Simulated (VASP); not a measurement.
# A VASP study of LaB2Rh2C (LDA): structure first, properties next

Wanted: the relaxed cell of LaB2Rh2C and its properties. The steps: full relaxation (LDA), second relaxation, single point with fields (LDA), band structure (LDA), total and projected DOS (LDA), field gradients at the nuclei (LDA) and band structure (LDA), changed input. The start is a computed cell from the Materials Project.

Calculated with VASP 6.6.1; LDA; plane waves and PAW (La, B, Rh_pv, C).

### 1. The starting structure

Before any relaxation, the start is as follows. The structure is tetragonal, space group I4/mmm (No. 139). Conventional cell: a = 3.904 Å, b = 3.904 Å, c = 10.360 Å, α = 90.00°, β = 90.00°, γ = 90.00°. Nearest to La lie 4 C at 2.76 Å and 10 B at 3.14 to 3.68 Å and 8 Rh at 3.24 Å. Nearest to B lie 1 C at 1.50 Å and 4 Rh at 2.23 Å and 5 B at 3.00 to 3.52 Å and 5 La at 3.14 to 3.68 Å. Nearest to Rh lie 4 B at 2.23 Å. Nearest to C lie 2 B at 1.50 Å and 4 La at 2.76 Å. Farther neighbours are not listed.

Coordinates:

```
La B Rh C
1.0
     0.00000   -3.90447    0.00000
    -3.90447    0.00000    0.00000
     1.95224   -1.95224   -5.17988
La B Rh C
1 2 2 1
Direct
  0.00000 0.00000 0.00000
  0.35503 0.64497 0.28994
  0.64497 0.35503 0.71006
  0.25000 0.25000 0.50000
  0.75000 0.75000 0.50000
  0.50000 0.50000 0.00000
```

### 2. Full relaxation (LDA)

Properties are meant for the cell that this level of theory prefers, so cell and atoms are relaxed first (ISIF = 3) until forces and stress are small; EDIFFG sets the threshold. LDA, the lowest rung, knows the local density alone.

Input file INCAR:

```
SYSTEM = LaB2Rh2C
PREC = Accurate
ENCUT = 520
EDIFF = 1E-06
NELM = 100
ISMEAR = 0
SIGMA = 0.05
LREAL = .FALSE.
ALGO = Normal
GGA = CA
NBANDS = 31
LASPH = .TRUE.
LORBIT = 11
LWAVE = .FALSE.
LCHARG = .FALSE.
KPAR = 4
IBRION = 2
NSW = 60
ISIF = 3
EDIFFG = -0.01
```

Input file POSCAR:

```
LaB2Rh2C
1.0
    0.0000000000     -3.9044740000      0.0000000000
   -3.9044740000      0.0000000000      0.0000000000
    1.9522370000     -1.9522370000     -5.1798780000
La B Rh C
1 2 2 1
Direct
    0.0000000000      0.0000000000      0.0000000000
    0.3550290000      0.6449710000      0.2899420000
    0.6449710000      0.3550290000      0.7100580000
    0.2500000000      0.2500000000      0.5000000000
    0.7500000000      0.7500000000      0.5000000000
    0.5000000000      0.5000000000      0.0000000000
```

Input file KPOINTS:

```
Automatic mesh
0
Gamma
6 6 6
0 0 0
```

Potentials, in the order of the species: La, B, Rh_pv and C (LDA family, release 64).

Started as:

```bash
> mpirun -np 4 vasp_std
```

What it wrote:

```text
[banner, memory and clock lines left out]
running    4 mpi-ranks, on    1 nodes
 distrk:  each k-point on    1 cores,    4 groups
 distr:  one band on    1 cores,    1 groups

 POSCAR found type information on POSCAR LaB RhC
 POSCAR found :  4 types and       6 ions
 LDA part: xc-table for (Slater(with rela. corr.)+CA(PZ))
 , standard interpolation
 POSCAR, INCAR and KPOINTS ok, starting setup
 FFT: planning ... GRIDC
 FFT: planning ... GRID_SOFT
 FFT: planning ... GRID
 WAVECAR not read
 entering main loop
       N       E                     dE             d eps       ncg     rms          rms(c)
DAV:   1     0.496490907951E+03    0.49649E+03   -0.25685E+04  2363   0.240E+03
DAV:   2     0.242962350116E+02   -0.47219E+03   -0.44546E+03  2066   0.503E+02
DAV:   3    -0.469246613426E+02   -0.71221E+02   -0.67794E+02  2706   0.162E+02
DAV:   4    -0.572512179835E+02   -0.10327E+02   -0.92938E+01  3265   0.464E+01
DAV:   5    -0.578974333182E+02   -0.64622E+00   -0.63228E+00  2832   0.112E+01    0.218E+01
DAV:   6    -0.561520176115E+02    0.17454E+01   -0.11206E+02  2608   0.594E+01    0.168E+01
DAV:   7    -0.514012252985E+02    0.47508E+01   -0.30560E+01  2830   0.409E+01    0.434E+00
DAV:   8    -0.515383428776E+02   -0.13712E+00   -0.36343E+00  2908   0.944E+00    0.260E+00
DAV:   9    -0.514971244972E+02    0.41218E-01   -0.36973E-01  2632   0.391E+00    0.538E-01
DAV:  10    -0.514962119134E+02    0.91258E-03   -0.48814E-02  3122   0.142E+00    0.232E-01
DAV:  11    -0.514960005627E+02    0.21135E-03   -0.39602E-03  3073   0.410E-01    0.751E-02
DAV:  12    -0.514959462983E+02    0.54264E-04   -0.63472E-04  2835   0.116E-01    0.366E-02
DAV:  13    -0.514959445933E+02    0.17050E-05   -0.10482E-04  2877   0.700E-02    0.147E-02
DAV:  14    -0.514959441419E+02    0.45139E-06   -0.13585E-05  3179   0.225E-02    0.538E-03
DAV:  15    -0.514959440301E+02    0.11182E-06   -0.13213E-06  1638   0.821E-03
   1 F= -.51495944E+02 E0= -.51494500E+02  d E =-.514959E+02
 curvature:   0.00 expect dE= 0.000E+00 dE for cont linesearch  0.000E+00
 trial: gam= 0.00000 g(F)=  0.324E-02 g(S)=  0.647E+00 ort = 0.000E+00 (trialstep = 0.100E+01)
 search vector abs. value=  0.650E+00
 bond charge predicted
       N       E                     dE             d eps       ncg     rms          rms(c)
DAV:   1    -0.667497088586E+02   -0.15254E+02   -0.25419E+02  1979   0.139E+02    0.442E+01
DAV:   2    -0.575152515118E+02    0.92345E+01   -0.15080E+02  2771   0.101E+02    0.160E+01
DAV:   3    -0.515424217066E+02    0.59728E+01   -0.32988E+01  2855   0.503E+01    0.823E+00
DAV:   4    -0.514853335707E+02    0.57088E-01   -0.30054E+00  2885   0.120E+01    0.563E+00
DAV:   5    -0.514263252037E+02    0.59008E-01   -0.11458E+00  3275   0.779E+00    0.365E+00
DAV:   6    -0.513757810638E+02    0.50544E-01   -0.17280E-01  3051   0.282E+00    0.189E+00
DAV:   7    -0.513689185421E+02    0.68625E-02   -0.92656E-02  3083   0.174E+00    0.655E-01
DAV:   8    -0.513683373711E+02    0.58117E-03   -0.17327E-02  3089   0.101E+00    0.155E-01
DAV:   9    -0.513682813267E+02    0.56044E-04   -0.26943E-03  3172   0.418E-01    0.528E-02
DAV:  10    -0.513682770757E+02    0.42510E-05   -0.23416E-04  2691   0.102E-01    0.249E-02
DAV:  11    -0.513682720095E+02    0.50662E-05   -0.59925E-05  3079   0.616E-02    0.723E-03
DAV:  12    -0.513682718902E+02    0.11930E-06   -0.69037E-06  2678   0.200E-02
   2 F= -.51368272E+02 E0= -.51366955E+02  d E =0.127672E+00
[...]
3 F= -.51643033E+02 E0= -.51641543E+02  d E =-.147089E+00
[...]
4 F= -.51643085E+02 E0= -.51641597E+02  d E =-.147141E+00
[...]
5 F= -.51644689E+02 E0= -.51643072E+02  d E =-.160374E-02
[...]
6 F= -.51646546E+02 E0= -.51644971E+02  d E =-.346078E-02
[...]
7 F= -.51646570E+02 E0= -.51644993E+02  d E =-.235009E-04
 trial-energy change:   -0.000024  1 .order   -0.000017   -0.000045    0.000010
 step:   0.7175(harm=  0.6617)  dis= 0.00033  next Energy=   -51.646570 (dE=-0.241E-04)
 bond charge predicted
       N       E                     dE             d eps       ncg     rms          rms(c)
DAV:   1    -0.516465747459E+02   -0.44556E-05   -0.10257E-04  2667   0.994E-02    0.184E-02
DAV:   2    -0.516465730564E+02    0.16895E-05   -0.58996E-05  2628   0.607E-02    0.125E-02
DAV:   3    -0.516465695020E+02    0.35544E-05   -0.15748E-05  2512   0.323E-02    0.285E-03
DAV:   4    -0.516465693198E+02    0.18221E-06   -0.87604E-07  1511   0.106E-02
   8 F= -.51646569E+02 E0= -.51644992E+02  d E =-.231336E-04
 curvature:  -0.29 expect dE=-0.913E-05 dE for cont linesearch -0.161E-07
 trial: gam= 0.60594 g(F)=  0.392E-05 g(S)=  0.280E-04 ort =-0.177E-05 (trialstep = 0.793E+00)
 search vector abs. value=  0.501E-04
 reached required accuracy - stopping structural energy minimisation
```

It took 2.3 min on 4 MPI ranks of AMD EPYC 7R43, shared host; peak memory 0.85 GiB; 8.9 min of CPU time.

The logs omit lines about the potential files and the build; timing stands in the text.

From OUTCAR (step 2):

```text
ion  position               nearest neighbor table
   1  0.000  0.000  0.000-   6 2.76   6 2.76   6 2.76   6 2.76   5 3.24   4 3.24   5 3.24   5 3.24
                             4 3.24   4 3.24   4 3.24   5 3.24
   2  0.355  0.645  0.290-   6 1.50   5 2.23   4 2.23   4 2.23   5 2.23
   3  0.645  0.355  0.710-   6 1.50   5 2.23   4 2.23   4 2.23   5 2.23
   4  0.250  0.250  0.500-   2 2.23   3 2.23   2 2.23   3 2.23   5 2.76   5 2.76   5 2.76   5 2.76
                             1 3.24   1 3.24   1 3.24   1 3.24
   5  0.750  0.750  0.500-   2 2.23   3 2.23   2 2.23   3 2.23   4 2.76   4 2.76   4 2.76   4 2.76
                             1 3.24   1 3.24   1 3.24   1 3.24
   6  0.500  0.500  0.000-   2 1.50   3 1.50   1 2.76   1 2.76   1 2.76   1 2.76

  LATTYP: Found a body centered tetragonal cell.
 ALAT       =     3.9044740000
 C/A-ratio  =     2.6533038765

 Subroutine GETGRP returns: Found 16 space group operations
 (whereof 16 operations were pure point group operations)

The static configuration has the point symmetry D_4h.

 Found     30 irreducible k-points:

   k-points           NKPTS =     30   k-points in BZ     NKDIM =     30   number of bands    NBANDS=     31

   dimension x,y,z NGX =    30 NGY =   30 NGZ =   48
   dimension x,y,z NGXF=    60 NGYF=   60 NGZF=   96

   ENCUT  =  520.0 eV  38.22 Ry    6.18 a.u.   7.26  7.26 10.91*2*pi/ulx,y,z

   NELECT =      51.0000    total number of electrons

 k-points in reciprocal lattice and weights: Automatic mesh
   0.00000000  0.00000000  0.00000000       0.005
   0.16666667  0.00000000  0.00000000       0.037
   0.33333333  0.00000000  0.00000000       0.037
   0.50000000  0.00000000  0.00000000       0.019
   0.16666667  0.16666667  0.00000000       0.019
   0.33333333  0.16666667  0.00000000       0.074
   0.50000000  0.16666667 -0.00000000       0.074
  -0.33333333  0.16666667  0.00000000       0.074
  -0.16666667  0.16666667 -0.00000000       0.037
[...]
-0.16666667  0.16666667  0.33333333       0.019
   0.00000000  0.00000000  0.50000000       0.005

 average (electrostatic) potential at core
       1 -93.0310       2 -27.4669       3 -27.4669       4 -72.3400       5 -72.3400
       6 -48.1132

 E-fermi :   9.7174

 k-point     1 :       0.0000    0.0000    0.0000
  band No.  band energies     occupation
    ...
     23       9.1005      2.00000
     24       9.7095      1.17756
     25       9.7154      1.04670
     26       9.7154      1.04670
     27       9.7341      0.63735
     28      11.1139      0.00000
     29      12.5349      0.00000
     30      12.9671      0.00000
     31      12.9864      0.00000

 k-point     2 :       0.1667    0.0000    0.0000
  band No.  band energies     occupation
    ...
     22       8.7324      2.00000
     23       8.8121      2.00000
     24       9.3610      2.00000
     25       9.4320      2.00000
     26       9.5078      2.00000
     27      10.6671      0.00000
     28      11.4632      0.00000
     29      12.2629      0.00000
     30      12.9933      0.00000
     31      13.0036      0.00000

 k-point     3 :       0.3333    0.0000    0.0000
  band No.  band energies     occupation
    ...
     22       8.2705      2.00000
     23       8.3227      2.00000
     24       8.5148      2.00000
     25       8.5994      2.00000
     26       9.0949      2.00000
     27      11.8123      0.00000
     28      12.0406      0.00000
     29      12.2133      0.00000
     30      12.9875      0.00000
     31      13.0419      0.00000

  Total       -0.0158943     -0.0158943     -0.0545633      0.0000000      0.0000000      0.0000000
  in kB       -0.3408851     -0.3408851     -1.1702199      0.0000000      0.0000000      0.0000000
  external PRESSURE =      -0.6173300 kB  Pullay stress =       0.0000000 kB

  energy-cutoff  :      520.00
  volume of cell :       74.70
      direct lattice vectors                 reciprocal lattice vectors
    -0.000000000 -3.826148381  0.000000000    -0.000000000 -0.261359440  0.097982738
    -3.826148381  0.000000000 -0.000000000    -0.261359440 -0.000000000 -0.097982738
     1.913074190 -1.913074190 -5.102939640     0.000000000 -0.000000000 -0.195965477

 POSITION                                       TOTAL-FORCE (eV/Angst)
 -----------------------------------------------------------------------------------
     -0.00000     -0.00000     -0.00000         0.000000     -0.000000      0.000000
     -1.91307     -1.91307     -1.49150        -0.000000      0.000000     -0.006376
     -0.00000     -3.82615     -3.61144         0.000000     -0.000000      0.006376
      0.00000     -1.91307     -2.55147        -0.000000      0.000000      0.000000
     -1.91307     -3.82615     -2.55147        -0.000000     -0.000000      0.000000
     -1.91307     -1.91307     -0.00000         0.000000     -0.000000      0.000000
 -----------------------------------------------------------------------------------
    total drift:                               -0.000000     -0.000000     -0.000000

  FREE ENERGIE OF THE ION-ELECTRON SYSTEM (eV)
  ---------------------------------------------------
  free  energy   TOTEN  =       -51.6465693198 eV

  energy  without entropy=      -51.6434141378  energy(sigma->0) =      -51.64499173

 reached required accuracy - stopping structural energy minimisation

 total charge
# of ion       s       p       d       f       tot
--------------------------------------------------
    1        2.038   5.666   0.757   0.197   8.658
    2        0.695   1.228   0.000   0.000   1.923
    3        0.695   1.228   0.000   0.000   1.923
    4        0.447   6.313   7.296   0.000  14.056
    5        0.447   6.313   7.296   0.000  14.056
    6        0.881   1.642   0.000   0.000   2.523
--------------------------------------------------
tot          5.204  22.391  15.349   0.197  43.140

[... 3 further parts left out ...]
```

CONTCAR:

```
LaB2Rh2C
   1.00000000000000
    -0.0000000000000000   -3.8261483808466417    0.0000000000000000
    -3.8261483808466417    0.0000000000000000   -0.0000000000000000
     1.9130741904233208   -1.9130741904233208   -5.1029396396332034
  La              B               Rh              C
     1     2     2     1
Direct
     0.0000000000000000    0.0000000000000000    0.0000000000000000
     0.3538589487950110    0.6461410512049890    0.2922821024099854
     0.6461410512049890    0.3538589487950110    0.7077178975900148
     0.2500000000000000    0.2500000000000000    0.5000000000000000
     0.7500000000000000    0.7500000000000000    0.5000000000000000
     0.5000000000000000    0.5000000000000000    0.0000000000000000
```

This run has no spin polarisation. Its electron count is odd, so without a moment it is a metal by construction. The k-mesh is coarse for a metal. The run keeps the 16 symmetry operations of its start, so it cannot find a distortion of lower symmetry.

The steps of the relaxation:

```tsv
step	energy less that of the first step (eV)	largest force (eV/Å)	pressure (GPa)	volume (Å³)
1	0.0000	0.1832	-10.49	78.97
2	0.1277	0.4342	18.27	69.52
3	-0.1471	0.3159	-0.08	74.79
4	-0.1471	0.3189	0.17	74.70
5	-0.1487	0.2049	0.03	74.63
6	-0.1506	0.0106	0.07	74.66
7	-0.1506	0.0048	-0.11	74.71
8	-0.1506	0.0064	-0.06	74.70
```

```tsv
conventional cell, symmetrised	before	after	change
a (Å)	3.904	3.826	-2.0 %
b (Å)	3.904	3.826	-2.0 %
c (Å)	10.360	10.206	-1.5 %
volume (Å³/atom)	13.16	12.45	-5.4 %
```

The atoms that moved most (Å, as changes of fractional coordinates times the final cell):

```tsv
atom	dx	dy	dz	length
B3	0.000	0.000	0.012	0.012
B2	0.000	0.000	-0.012	0.012
```

Final coordinates:

```cif
data_structure
_symmetry_space_group_name_H-M 'P 1'
_symmetry_Int_Tables_number 1
_cell_length_a 3.8261
_cell_length_b 3.8261
_cell_length_c 5.7758
_cell_angle_alpha 109.343
_cell_angle_beta 70.657
_cell_angle_gamma 90.000
_cell_volume 74.70
loop_
_atom_site_label
_atom_site_type_symbol
_atom_site_fract_x
_atom_site_fract_y
_atom_site_fract_z
_atom_site_occupancy
La1 La 0.00000 0.00000 0.00000 1
B2 B 0.35386 0.64614 0.29228 1
B3 B 0.64614 0.35386 0.70772 1
Rh4 Rh 0.25000 0.25000 0.50000 1
Rh5 Rh 0.75000 0.75000 0.50000 1
C6 C 0.50000 0.50000 0.00000 1
```

Numbers from this step:

```
electrons                       : 51
bands                           : 31
irreducible k-points            : 30
symmetry operations             : 16
free energy (TOTEN)             : -51.6466 eV
energy at zero smearing         : -51.6450 eV
Fermi energy                    : 9.717 eV
pressure                        : -0.06173 GPa
metallic                        : yes
SCF cycles over all ionic steps : 69
```

It ends with a largest force of 0.006 eV/Å and a pressure of -0.06 GPa.

(Continued in part 2 of 4.)

[Lines on the potential files, build, host, timing and source positions are cut from VASP's logs without a mark.]

[Logs are printed without paths, hosts, clocks, repeated set-up lines and the standing remarks that a program may print on its own settings, such as how far it seeks lower states.]

[Hosts, paths, dates, database ids (printed as entryN), source tags and the programs' standing remarks are cut or masked in the printed files.]

[A measured line is paired with the nearest computed mode of its activity, which favours agreement.]

[In band tables of VASP the shares of atoms and orbitals are scaled to a sum of 1 inside the atoms' spheres.]
